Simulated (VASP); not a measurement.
```yaml
crystal:
  lattice:
    - [4.25907, 0.00000, 0.00000]
    - [-2.12954, 3.68846, 0.00000]
    - [0.00000, 0.00000, 5.09045]
  atoms:
    - { symbol: Ba, position: [0.00000, 0.00000, 0.99874] }
    - { symbol: Ga, position: [0.66667, 0.33333, 0.53729] }
    - { symbol: Si, position: [0.33333, 0.66667, 0.45885] }
    - { symbol: H, position: [0.66667, 0.33333, 0.87882] }
```

These are PBEsol GGA with spin-orbit coupling, VASP's PBE PAW potentials (set 64) (plane waves; VASP) values and carry that method's errors. Numerical set-up: 400 eV cut-off, 6×6×4 Γ-centred mesh, Gaussian smearing of 0.050 eV, potentials Ba_sv Ga_d Si H.

The path is coarsely sampled, so an indirect gap can come out somewhat too large.

Q: What does the run give for the energy per atom (σ→0), band gap (over mesh and band path) with the smallest direct gap where there is one?

A: 
- band gap (over mesh and band path) = 0.45 eV
- smallest direct gap (over mesh and band path) = 0.85 eV
- energy per atom (σ→0) = -4.138 eV/atom

Only differences to runs with the same potentials and settings are physical.

The structure comes from a computed database's BaGaSiH entry (P3m1); how it stands against other phases isn't given here. It was relaxed first.
